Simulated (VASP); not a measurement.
Here is a VASP 6.6.1 calculation.

INCAR

```
SYSTEM = WSeS
PREC = Accurate ; ENCUT = 600
EDIFF = 1E-6 ; ISMEAR = 0
SIGMA = 0.03 ; LREAL = .False.
LASPH = .True. ; NELM = 80
ALGO = Normal ; ISIF = 3
LWAVE = .False. ; LCHARG = .False.
GGA = PE ; IVDW = 12
IBRION = 2 ; NSW = 90
EDIFFG = -0.01 ; LATTICE_CONSTRAINTS = .TRUE. .TRUE. .FALSE.
```

Contents of KPOINTS:

```
regular mesh
0
Gamma
  12 12 1
  0 0 0
```

The input POSCAR:

```
WSeS
1.0
    3.5375667200      0.0000000000      0.0000000000
   -1.7687833600      3.0636226500      0.0000000000
    0.0000000000      0.0000000000     21.3211447300
W S Se
1 1 1
Direct
    0.0000000000      0.0000000000      0.5000000000
    0.3333333300      0.6666666700      0.5778838300
    0.3333333300      0.6666666700      0.4221161700
```

Potentials or basis: VASP PAW PBE potentials, release 64 (W_sv, S, Se).

Run with:

```bash
$ cat potpaw_PBE.64/W_sv/POTCAR potpaw_PBE.64/S/POTCAR potpaw_PBE.64/Se/POTCAR > POTCAR
$ mpirun -np 1 vasp_std > vasp.out
```

(1) What does it give for the relaxed cell?

(2) Predict the space group after relaxing (to 0.05 Å).

(3) Estimate the relaxed volume.

(4) What does it give for the band gap on the k mesh?

Results:

(1) a = 3.223 Å, b = 3.223 Å, c = 21.321 Å, α = 90.00°, β = 90.00°, γ = 120.00°.

(2) P3m1 (No. 156).

(3) 63.93 Å³/atom.

(4) 1.79 eV, indirect (least direct gap 1.81 eV).

Caveat: the volume moved by over 15 % at a fixed basis, so the end points are rough; spin-orbit coupling is left out, which moves the levels of the heavy elements.

Time and hardware: the PBE+D3(BJ) cell relaxation behind this (3 atoms in its input) took 6.6 min (wall time) on one MPI rank of Intel Xeon 6975P-C (Granite Rapids). The host was shared with other jobs.
